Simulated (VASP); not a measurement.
# SiNiO (P4/nmm) in VASP: single point with r2SCAN

Aim: the single point of SiNiO with r2SCAN.

Everything below comes from runs of VASP 6.6.1. Logs are shortened: lines on timing, memory, paths and dates and some standing lists are left out, and cuts for length are marked.

### 1 The structure

The structure is tetragonal, space group P4/nmm (No. 129). The conventional cell has a = 3.317 Å, b = 3.317 Å, c = 7.472 Å, α = 90.00°, β = 90.00°, γ = 90.00°. Ni (site symmetry 4mm) is surrounded by 5 O at 2.47 to 2.65 Å and 4 Si at 2.61 Å. O (site symmetry 4mm) has 5 Ni at 2.47 to 2.65 Å as nearest neighbours. Around Si (site symmetry -4m2) lie 4 Si at 2.35 Å and 4 Ni at 2.61 Å.

The cell was built by a generator and needn't be a form met in nature.

### 2 Single point, r2SCAN

POSCAR reads:

```
SiNiO
1.0
    3.3165418800      0.0000000000      0.0000000000
    0.0000000000      3.3165418800      0.0000000000
    0.0000000000      0.0000000000      7.4716415500
Ni O Si
2 2 2
Direct
    0.0000000000      0.5000000000      0.2700000000
    0.5000000000      0.0000000000      0.7300000000
    0.0000000000      0.5000000000      0.6250000000
    0.5000000000      0.0000000000      0.3750000000
    0.0000000000      0.0000000000      0.0000000000
    0.5000000000      0.5000000000      0.0000000000
```

INCAR.step1 reads:

```
PREC = Accurate
ENCUT = 520
ISMEAR = -1
SIGMA = 0.1
LREAL = False
LASPH = True
NELM = 100
NBANDS = 29
GGA = PE
ALGO = Normal
EDIFF = 1E-4
LWAVE = True
LCHARG = False
```

INCAR.step2 reads:

```
PREC = Accurate
ENCUT = 520
EDIFF = 1E-6
ISMEAR = -1
SIGMA = 0.1
LREAL = False
LASPH = True
NELM = 100
ALGO = Normal
ISIF = 2
LWAVE = False
LCHARG = False
METAGGA = R2SCAN
LMIXTAU = True
NBANDS = 29
ISTART = 1
```

KPOINTS reads:

```
regular mesh
0
Gamma
  10 10 5
```

Potentials or basis: VASP PAW PBE potentials, release 64 (Ni, O, Si).

Command:

```sh
$ cat potpaw_PBE.64/Ni/POTCAR potpaw_PBE.64/O/POTCAR potpaw_PBE.64/Si/POTCAR > POTCAR
$ cp INCAR.step1 INCAR
$ mpirun -np 1 vasp_std > vasp.out
$ cp INCAR.step2 INCAR
$ mpirun -np 1 vasp_std > vasp.out
```

OUTCAR:

```text
PREC = Accurate
   ENCUT = 520
   EDIFF = 1E-6
   ISMEAR = -1
   LREAL = False
   LASPH = True
   NELM = 100
   ISIF = 2
   METAGGA = R2SCAN
   ISTART = 1

 ion  position               nearest neighbor table
   1  0.000  0.500  0.270-   4 2.47   4 2.47   4 2.47   4 2.47   5 2.61   6 2.61   6 2.61   5 2.61

   2  0.500  0.000  0.730-   3 2.47   3 2.47   3 2.47   3 2.47   6 2.61   6 2.61   5 2.61   5 2.61

   3  0.000  0.500  0.625-   2 2.47   2 2.47   2 2.47   2 2.47
   4  0.500  0.000  0.375-   1 2.47   1 2.47   1 2.47   1 2.47
   5  0.000  0.000  0.000-   6 2.35   6 2.35   6 2.35   6 2.35   2 2.61   2 2.61   1 2.61   1 2.61

   6  0.500  0.500  0.000-   5 2.35   5 2.35   5 2.35   5 2.35   2 2.61   1 2.61   1 2.61   2 2.61

  LATTYP: Found a simple tetragonal cell.
 ALAT       =     3.3165418800
 C/A-ratio  =     2.2528410074

  Lattice vectors:

 A1 = (   3.3165418800,   0.0000000000,   0.0000000000)
 A2 = (   0.0000000000,   3.3165418800,   0.0000000000)
 A3 = (   0.0000000000,   0.0000000000,   7.4716415500)

Analysis of symmetry for initial positions (statically):
=====================================================================
 Subroutine PRICEL returns:
 Original cell was already a primitive cell.

 Routine SETGRP: Setting up the symmetry group for a
 simple tetragonal supercell.

 Subroutine GETGRP returns: Found 16 space group operations
 (whereof  8 operations were pure point group operations)
 out of a pool of 16 trial point group operations.

The static configuration has the point symmetry D_2d.
 The point group associated with its full space group is D_4h.

Analysis of symmetry for dynamics (positions and initial velocities):
=====================================================================
 Subroutine PRICEL returns:
 Original cell was already a primitive cell.

 Routine SETGRP: Setting up the symmetry group for a
 simple tetragonal supercell.

 Subroutine GETGRP returns: Found 16 space group operations
 (whereof  8 operations were pure point group operations)
 out of a pool of 16 trial point group operations.

The dynamic configuration has the point symmetry D_2d.
 The point group associated with its full space group is D_4h.

 Subroutine INISYM returns: Found 16 space group operations
 (whereof  8 operations are pure point group operations),
 and found     1 'primitive' translations

[... 101 lines left out ...]
   NELM   =    100;   NELMIN=  2; NELMDL=  0     # of ELM steps
   EDIFF  = 0.1E-05   stopping-criterion for ELM
   LREAL  =      F    real-space projection
   EDIFFG = 0.1E-04   stopping-criterion for IOM
   NSW    =      0    number of steps for IOM
   IBRION =     -1    ionic relax: 0-MD 1-quasi-New 2-CG
   NFREE  =      0    steps in history (QN), initial steepest desc. (CG)
   ISIF   =      2    stress and relaxation
   ISYM   =      2    0-nonsym 1-usesym 2-fastsym
   POTIM  = 0.5000    time-step for ionic-motion
   TEBEG  =    0.0;   TEEND  =   0.0 temperature during run
   PSTRESS=    0.0 pullay stress
   NELECT =      40.0000    total number of electrons
   NUPDOWN=      -1.0000    fix difference up-down
   EMIN   =  10.00;   EMAX   =-10.00  energy-range for DOS
   EFERMI =   0.00;   METHOD = LEGACY
   ISMEAR =    -1;   SIGMA  =   0.10  broadening in eV -4-tet -1-fermi 0-gaus
   EFERMI_NEDOS =   21; number of points for ismear=-14 and -15
   IALGO  =     38    algorithm
   IMIX   =      4    mixing-type and parameters
     AMIX     =   0.40;   BMIX     =  1.00
     AMIX_MAG =   1.60;   BMIX_MAG =  1.00
  volume/ion in A,a.u.               =      13.70        92.43
  Fermi-wavevector in a.u.,A,eV,Ry     =   1.287753  2.433500 22.562639  1.658307
  Thomas-Fermi vector in A             =   2.419748
   LORBIT       =      0    0 simple, 1 ext, 2 COOP (PROOUT), +10 PAW based schemes
   METAGGA = R2SCAN    functional components
   LHFCALC =     F    Hartree Fock is set to
   AEXX    =    0.0000 exact exchange contribution
   IVDW    =     0    specifies the selected vdW correction
   LEPSILON=     F    determine dielectric tensor
   LRPA    =     F    only Hartree local field effects (RPA)
 non-spin polarized calculation
  energy-cutoff  :      520.00
  volume of cell :       82.18
 maximum number of plane-waves:      2240
 NGX is ok and might be reduce to    28
   NGX = 13   NGY = 13   NGZ = 27

 number of electron      40.0000003 magnetization

 Free energy of the ion-electron system (eV)
  ---------------------------------------------------
  ext. energy  EPLUGINS =         0.00000000
  ---------------------------------------------------
  free energy    TOTEN  =       -49.88245567 eV

  energy without entropy =      -49.59147526  energy(sigma->0) =      -49.73696546

 E-fermi :   4.8577     XC(G=0): -11.3537

 val. band max:        4.8567273620   @ k =   0.1000   0.0000   0.2000
 cond. band min:       4.8638667257   @ k =   0.2000   0.0000   0.2000
 fundamental gap:      0.0071393637
 Fermi energy:         4.8577116074

 k-point     1 :       0.0000    0.0000    0.0000
  band No.  band energies     occupation
      1     -12.8662      2.00000
      2     -12.3123      2.00000
      3      -8.7475      2.00000
      4      -1.0576      2.00000
      5       1.7046      2.00000
      6       2.0721      2.00000
[... 757 lines left out ...]
     28      11.8787      0.00000
     29      13.6403      0.00000

 [... further k-points ...]

------------------------ aborting loop because EDIFF is reached ----------------------------------------

  FORCE on cell =-STRESS in cart. coord.  units (eV):
  Direction    XX          YY          ZZ          XY          YZ          ZX
  --------------------------------------------------------------------------------------
  -------------------------------------------------------------------------------------
  Total       -6.9811017     -6.9811017    -14.4830202      0.0000000     -0.0000000     -0.0000000
  in kB     -136.0966856   -136.0966856   -282.3467021      0.0000000     -0.0000000     -0.0000000
  external PRESSURE =    -184.8466911 kB  Pullay stress =       0.0000000 kB

 VOLUME and BASIS-vectors are now :
 -----------------------------------------------------------------------------
  energy-cutoff  :      520.00
  volume of cell :       82.18
      direct lattice vectors                 reciprocal lattice vectors
     3.316541880  0.000000000  0.000000000     0.301518882  0.000000000  0.000000000
     0.000000000  3.316541880  0.000000000     0.000000000  0.301518882  0.000000000
     0.000000000  0.000000000  7.471641550     0.000000000  0.000000000  0.133839397

 POSITION                                       TOTAL-FORCE (eV/Angst)
 -----------------------------------------------------------------------------------
      0.00000      1.65827      2.01734        -0.000000     -0.000000      1.142088
      1.65827      0.00000      5.45430         0.000000     -0.000000     -1.142088
      0.00000      1.65827      4.66978         0.000000     -0.000000      1.242214
      1.65827      0.00000      2.80187        -0.000000     -0.000000     -1.242214
      0.00000      0.00000      0.00000         0.000000     -0.000000     -0.000000
      1.65827      1.65827      0.00000         0.000000      0.000000     -0.000000
 -----------------------------------------------------------------------------------
    total drift:                                0.000000      0.000000      0.000000

  FREE ENERGIE OF THE ION-ELECTRON SYSTEM (eV)
  ---------------------------------------------------
  free  energy   TOTEN  =       -49.8824556652 eV

  energy  without entropy=      -49.5914752553  energy(sigma->0) =      -49.73696546
```

OUTCAR.step1:

```text
PREC = Accurate
   ENCUT = 520
   ISMEAR = -1
   LREAL = False
   LASPH = True
   NELM = 100
[... 1010 lines left out ...]
      1.65827      0.00000      2.80187         0.000000      0.000000     -1.145399
      0.00000      0.00000      0.00000         0.000000      0.000000      0.000000
      1.65827      1.65827      0.00000         0.000000      0.000000      0.000000
 -----------------------------------------------------------------------------------
    total drift:                                0.000000      0.000000      0.000000

  FREE ENERGIE OF THE ION-ELECTRON SYSTEM (eV)
  ---------------------------------------------------
  free  energy   TOTEN  =       -28.9553115901 eV

  energy  without entropy=      -28.6581022310  energy(sigma->0) =      -28.80670691
```

It took 7.1 min on 1 thread of Intel Xeon Platinum 8375C at 2.90GHz (Ice Lake), shared host; peak memory 0.3 GiB.

Results:

| Quantity | Value |
| --- | --- |
| Free energy | -49.8825 eV |
| Pressure | -18.5 GPa |
| Largest force | 1.242 eV/Å |
| Band gap on the k mesh | none (metal or under the smearing width) |

Forces on the atoms (eV/Å):
```
Ni   0.000  0.000  1.142
Ni   0.000  0.000 -1.142
O    0.000  0.000  1.242
O    0.000  0.000 -1.242
Si   0.000  0.000  0.000
Si   0.000  0.000  0.000
```

Stress tensor (GPa, compression positive):
```
-13.61   0.00   0.00
  0.00 -13.61   0.00
  0.00   0.00 -28.23
```

Levels at points of the mesh, in eV from the Fermi level:
| k point | band 16 | band 17 | band 18 | band 19 | band 20 | band 21 | band 22 | band 23 | band 24 | band 25 |
| --- | --- | --- | --- | --- | --- | --- | --- | --- | --- | --- |
| (0.00, 0.00, 0.00) | -0.94 | -0.81 | -0.81 | -0.36 | -0.33 | 0.29 | 0.29 | 2.12 | 2.34 | 2.57 |
| (0.50, 0.00, 0.00) | -1.02 | -0.47 | -0.47 | 0.18 | 0.18 | 0.31 | 0.31 | 1.79 | 1.79 | 4.73 |
| (0.50, 0.50, 0.00) | -0.96 | -0.84 | -0.84 | -0.30 | -0.30 | -0.18 | -0.18 | 2.45 | 2.45 | 3.18 |

Caveat: so large a pressure means that the cell lies far from this level's equilibrium, or that cutoff or potentials fall short; the potentials were made for another functional, which shifts forces and pressure; the run has no spin polarisation; semilocal functionals often make such compounds metallic where correlation or magnetic order opens a gap, which also shifts bond lengths.
